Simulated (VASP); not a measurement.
# A VASP 6.6.1 single-point calculation on BeTe

INCAR

```
IBRION = -1
LREAL = .FALSE.
ENCUT = 520
LASPH = .TRUE.
GGA = ZZ
NELM = 96
NSW = 0
EDIFF = 1E-7
LWAVE = .FALSE.
ISIF = 2
ISMEAR = -1
LCHARG = .FALSE.
PREC = Accurate
SIGMA = 0.02
NBANDS = 11
```

KPOINTS

```
KPOINTS created by Atomic Simulation Environment
0
Gamma
8 8 8
0 0 0
```

POSCAR

```
Be Te
 1.0000000000000000
     0.0000000000000000    2.8569098617000002    2.8069998381999999
     2.8569098617000002    0.0000000000000000    2.8069998381999999
     2.8569098617000002    2.8569098617000002    0.0000000000000000
 Be  Te
   1   1
Cartesian
  0.0000000000000000  0.0000000000000000  0.0000000000000000
  1.4284549308499999  1.4284549308499999  1.4034999190999997
```

The recommended PBE PAW datasets give the neutral cell 8 valence electrons.

Command

```
mpirun -np 1 vasp_std
```

Problem. How does this run end, and what does it give?

Solution. VASP stopped before the first electronic step.

Standard output (part)

```
POSCAR found type information on POSCAR BeTe
 POSCAR found :  2 types and       2 ions
|     EEEEEEE  RRRRRR   RRRRRR   OOOOOOO  RRRRRR      ###     ###     ###     |
|     E        R     R  R     R  O     O  R     R     ###     ###     ###     |
|     E        R     R  R     R  O     O  R     R     ###     ###     ###     |
|     EEEEE    RRRRRR   RRRRRR   O     O  RRRRRR       #       #       #      |
|     E        R    R   R    R   O     O  R    R      ###     ###     ###     |
|     EEEEEEE  R     R  R     R  OOOOOOO  R     R     ###     ###     ###     |
|     Error: One of the selected functionals does not exist.                  |
|       ---->  I REFUSE TO CONTINUE WITH THIS SICK JOB ... BYE!!! <----       |
```

The fault: unknown functional word.

The VASP run behind this (2 atoms in its input) lasted 0.7 s of wall time on one MPI rank of Intel Xeon Platinum 8488C. The host was shared with other jobs.
